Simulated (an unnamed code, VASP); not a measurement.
# Cross-check of SiSe2 between VASP and the unnamed code, part 2 of 2

Wanted: the spread between two codes on one cell, functional and k mesh. The cell is taken from a series of runs on this material, whose earlier steps may have relaxed, scaled, displaced or heated it; both programs get it as it stands.

VASP 6.6.1 and the unnamed code.

So far: The starting structure; VASP: zone-centre phonons, PBE.

### Step 3. The unnamed code: zone-centre phonons, PBE

Level of this step: the unnamed code beside VASP: Kohn-Sham DFT, plane waves, PBE (unnamed code).

The unnamed code runs on its PAW soft_1 files.

The same cell, functional, mesh and smearing now go to the unnamed code, which takes its cutoff from its data sets.

input.yaml

```yaml
crystal:
  lattice:
    - [3.4015545656, 0.0, 0.0]
    - [-1.7007772828, 2.9755885516, 0.0]
    - [0.0, 0.0, 30.46]
  atoms:
    - { symbol: Si, position: [0.3335435007, 0.6670870014, 0.3282994091] }
    - { symbol: Se, position: [0.666561583, 0.333123166, 0.3806768868] }
    - { symbol: Se, position: [0.666561583, 0.333123166, 0.2759219314] }
  periodic: [true, true, false]
kpoints:
  mp_grid: { grid: [15, 15, 1] }
hamiltonian:
  xc: pbe
  pseudopotentials: { kind: paw, paw: { folder: soft_1 } }
scf:
  occupations: { method: methfessel_paxton, width: 0.2 }
output:
  eigenvalues: true
phonons:
  method: dfpt
```

Launch:

```console
$ dft run input.yaml --threads 4 --pin off --max-ram 16384MiB --backend cpu --events-out ev --progress --plain --runs-dir out
```

Numbers of over 12 decimals in the logs are rounded to 6 here.

The program printed:

```text
Warning: crystal.symmetry: narrowed to the stabiliser of the run's FFT grids — unitary ops 4 → 2. A phonons.method: dfpt run fills in the rows of the dynamical matrix that it does not solve by its symmetry operations, which is exact only for operations that map its FFT grids onto themselves: filled in by any other, the frequencies could depend on the order in which like atoms are typed, or, by more than the grids' own error, on where the crystal sits among the grids' points. Excluded: 2 operations. The run can therefore solve more perturbations, solve them on more k-points, or both, and cost more. [rest of the remark cut]
Engine: dft, aarch64-unknown-linux-gnu
Pseudopotentials: kind: paw
Pseudopotential: Si, paw, valence charge 4, recommended cutoff 420 eV (normal), soft_1/Si.paw
Pseudopotential: Se, paw, valence charge 16, recommended cutoff 420 eV (normal), soft_1/Se.paw
Functional definition: PBE
  parameter kappa = 0.804
  parameter beta = 0.066725
  exchange = pbe_x(kappa = kappa, mu = beta*pi^2/3)
  correlation = pbe_c(beta = beta)
Crystal: 3 atoms, lattice volume = 308.305 Å³
Basis set: ecut = 420 eV, 6017 PW (Γ), exchange–correlation on 48×48×432 points (8 copies of the dense FFT grid, shifted against one another)
Bands: 22, of which v1, the nominal top of the filled ones, is band 18 counted from 1 (17 counted from 0)
Symmetry: 4 space group operations
k-points: 64 of 225 (irreducible under 2 space group operations, time reversal used)
Non-local potential: Si, projectors of the file, l = 0: 2, l = 1: 2, l = 2: 1
Non-local potential: Se, projectors of the file, l = 0: 2, l = 1: 2, l = 2: 3, l = 3: 1
PAW form: soft (Blöchl's): semilocal exchange-correlation on the pseudo side does not see the compensation charge
PAW one-centre angular grid: Si, 110 points (default); XC on 64 Gauss nodes
PAW one-centre angular grid: Se, 590 points (default); XC on 64 Gauss nodes
Initial density: superposition of atomic densities (neutral atoms: chi_scale 0, normalization atom)
Initial wavefunctions: pseudopotential atomic-orbital guess
Functional: x = pbe(κ = 0.804, μ = 0.219515), c = pbe(β = 0.066725)
iter 1 solved again at ethr=1.80e-3 eV; its pass at ethr=3.10e-3 eV (dr2=6.49e-1 eV) is discarded
SCF iter   1: F=—  HF=-11573.925923 eV  |F-HF|=—  |Δ(HF+E_count)|=         —  Δρ=1.41e-2  dr2=6.53e-1  ethr=1.80e-3  ⟨swp⟩=1.3  Hψ=11886  notcnv=0
preconditioner: auto → LDOS  [metal: Δε(μ)=0.083 eV  Ē_g=9.495 eV  σ=0.200 eV  W_gap=0.32  n_scr=18 (ndim 8)  ℏωp=8.5 eV  f_vac=0.762  D(μ)=1.25/eV (n_scr^D=8)  β→1.0]
SCF iter   2: F=—  HF=-11573.794117 eV  |F-HF|=—  |Δ(HF+E_count)|=   1.32e-1  S|Δr|=    0.00e0  Δρ=4.40e-3  dr2=1.13e-1  ethr=1.80e-3  ⟨swp⟩=3.3  Hψ=3093  notcnv=0
SCF iter   3: F=—  HF=-11573.770845 eV  |F-HF|=—  |Δ(HF+E_count)|=   2.33e-2  S|Δr|=    0.00e0  Δρ=1.67e-3  dr2=2.07e-2  ethr=3.13e-4  ⟨swp⟩=3.8  Hψ=3492  notcnv=0
SCF iter   4: F=—  HF=-11573.765140 eV  |F-HF|=—  |Δ(HF+E_count)|=   5.71e-3  S|Δr|=    0.00e0  Δρ=4.01e-4  dr2=1.01e-3  ethr=5.76e-5  ⟨swp⟩=2.9  Hψ=2364  notcnv=0
SCF iter   5: F=—  HF=-11573.764862 eV  |F-HF|=—  |Δ(HF+E_count)|=   2.78e-4  S|Δr|=    0.00e0  Δρ=8.37e-5  dr2=5.71e-5  ethr=2.80e-6  ⟨swp⟩=3.7  Hψ=3161  notcnv=0
SCF iter   6: F=—  HF=-11573.764859 eV  |F-HF|=—  |Δ(HF+E_count)|=   2.75e-6  S|Δr|=    0.00e0  Δρ=1.90e-5  dr2=1.64e-6  ethr=1.59e-7  ⟨swp⟩=3.9  Hψ=3130  notcnv=0
SCF iter   7: F=—  HF=-11573.764862 eV  |F-HF|=—  |Δ(HF+E_count)|=   2.86e-6  S|Δr|=    0.00e0  Δρ=3.71e-6  dr2=5.19e-8  ethr=4.57e-9  ⟨swp⟩=3.0  Hψ=3144  notcnv=0
SCF iter   8: F=—  HF=-11573.764862 eV  |F-HF|=—  |Δ(HF+E_count)|=   1.46e-7  S|Δr|=    0.00e0  Δρ=8.02e-7  dr2=2.06e-9  ethr=1.44e-10  ⟨swp⟩=3.0  Hψ=3022  notcnv=0
SCF iter   9: F=—  HF=-11573.764862 eV  |F-HF|=—  |Δ(HF+E_count)|=   1.91e-8  S|Δr|=    0.00e0  Δρ=1.86e-7  dr2=1.52e-10  ethr=5.71e-12  ⟨swp⟩=3.2  Hψ=2539  notcnv=0
SCF iter  10: F=-11573.764862 eV  HF=-11573.764862 eV  |F-HF|=1.58e-10  |Δ(HF+E_count)|=  9.93e-10  S|Δr|=    0.00e0  Δρ=2.65e-8  dr2=2.38e-12  ethr=1.00e-12  ⟨swp⟩=12.8  Hψ=11725  notcnv=0
SCF 1 converged in 10 iterations: F = -11573.764862 eV  dr2 = 2.38e-12
  greatest PAW one-centre occupation: 1.000 electrons in one spin orbital (limit 2), on the Se atom at site 1 (counted from 0), in its partial waves of l = 2
DFPT response loops at Γ: preconditioner auto → none (partly filled bands, converged f_vac=0.765); β = 0.50; Broyden in place of MSR1
SCF converged after 10 iterations
Stability not checked: this state was not tested for a lower state beside it, because cold or Methfessel-Paxton smearing, or corrected tetrahedra, fill the levels in a way that the test cannot read (fill_not_monotonic; see scf.lower_state_search)
Free energy (F): -11573.764862 eV
Harris-Foulkes:  -11573.764862 eV  (|F-HF|=1.58e-10)
Internal energy: -11573.761929 eV  (E = F + TS)
E sigma→0 (E₀):  -11573.764129 eV
Entropy (-TS):   -0.002933 eV (-0.978 meV/atom)
Fermi energy:    -5.178600 eV
Step filling:    the computed levels leave a gap of 0.0013 eV = 0.0 smearing widths at the electron count; against every level under it full and every level over it empty, smearing changes F+E_penalty+E_count by -1.470 meV and its σ→0 estimate by -0.737 meV
--- Per-component energies (eV) ---
  E_band       = -1237.428828
  E_kinetic    = 262.951906
  E_local      = -72603.102426  (includes V_loc(G=0)·N_el)
  E_nonlocal   = -687.504944
  E_hartree    = 36198.320644
  E_xc         = -226.580321
  E_vxc        = -228.478186  (∫ρ·V_xc dr)
  E_paw        = -4771.342779  (= ΣΔE_a)
  E_vpaw       = -377.935711  (= ΣTr[D̂ρ^β])
  E_aug_tail   = -0.000738  (compensation charges beyond the density's cutoff)
  E_ewald      = 30253.496729
  E_smearing   = -0.002933  (= −TS)
  E_closure    = -0.000000  (closes the sum)
  Σ components = -11573.764862   (vs F -11573.764862, Δ=0.00e0)
--- Band table (eV; the first three rows and the last of 64) ---
  k-point 0: bands = [... 14 lower, -6.1549, -6.0733, -4.7716, -4.7016, -3.9592, -1.6961 (-1.6961°), -1.5885, -1.0341]
  k-point 1: bands = [... 14 lower, -6.7866, -6.2021, -5.2038, -4.7797, -3.5460, -1.8399 (-1.8399°), -1.4262, -0.7810]
  k-point 2: bands = [... 14 lower, -7.6949, -6.5214, -6.1207, -4.9873, -3.2359, -1.9934, -1.0398, -0.3729]
  k-point 63: bands = [... 14 lower, -9.8965, -9.5873, -7.4803, -6.1128, -4.2990, -2.3295, -0.5206, -0.0160]
  ° read free of the cell's end (the report's vacuum.weakly_bound_levels)
--- Phonons (Γ-DFPT): 9 representative perturbations + reference, on 64 of 225 k-points (Σ response iterations 35) ---
  ASR residual: 2.484e-5 → 0.000e0 eV/Å²; symmetrization residual: 1.381e-6 eV/Å²
  The last average, over the group as it would stand without the narrowing to the FFT grids, took up to 9.296e-7 eV/Å² of the zone centre's force constants
  ASR residual per site (eV/Å²): 2.48e-5 1.10e-5 1.27e-5
  Γ frequencies (cm⁻¹): -104.05 -102.39 0.00 0.00 0.00 203.08 208.25 212.78 354.33
  non-analytic LO–TO correction: not included (Born effective charges unavailable; polar crystals: no LO–TO splitting at Γ)
```

The job ended after 1.9 min (4 threads of Arm Neoverse V1, shared host; peak memory 1.7 GiB).

### Step 4. Differences

Known differences besides the potentials themselves: the unnamed code cuts the interaction across the vacuum, VASP repeats the sheet without a dipole correction; the data sets hold 36 valence electrons in the unnamed code (on its PAW soft_1 files) and 16 in VASP; the cutoff is 420 eV in the unnamed code and 500 eV in VASP. Total energies have different zeros and are not compared.

Compared:

```csv
quantity,unnamed code,VASP,difference
"optical mode 1 (imaginary, printed as negative) (cm⁻¹)",-104.0,-104.0,0.0
"optical mode 2 (imaginary, printed as negative) (cm⁻¹)",-102.4,-102.3,0.0
optical mode 3 (cm⁻¹),203.1,204.1,-0.48 %
optical mode 4 (cm⁻¹),208.2,209.2,-0.45 %
optical mode 5 (cm⁻¹),212.8,213.4,-0.28 %
optical mode 6 (cm⁻¹),354.3,354.3,+0.00 %
```

Modes are paired by rising frequency, not by their patterns, so a pair may set unlike modes beside each other; they are those without the splitting of longitudinal modes. Where the cell holds vacuum, a pressure given here is an average over it and none of the material.

### Step 5. Results

| Property | Result |
| --- | --- |
| r.m.s. difference of the optical zone-centre modes, each program's sorted by frequency (zone-centre phonons, PBE) | 0.61 cm⁻¹ |

The r.m.s. difference of the optical zone-centre modes, each program's sorted by frequency is 0.61 cm⁻¹ (zone-centre phonons, PBE). The data sets hold unlike numbers of valence electrons (36 in the unnamed code and 16 in VASP), so part of the differences may come from the potentials. How closely two codes agree says nothing of how well the functional describes the real material.

[Lines on the potential files, build, host, timing and source positions are cut from VASP's logs without a mark.]

[Logs are printed without paths, hosts, clocks, repeated set-up lines and the standing remarks that a program may print on its own settings, such as how far it seeks lower states.]

[Hosts, paths, dates, database ids (printed as entryN), source tags and the programs' standing remarks are cut or masked in the printed files.]

[VASP runs that did not converge can be left out without a line of their own.]
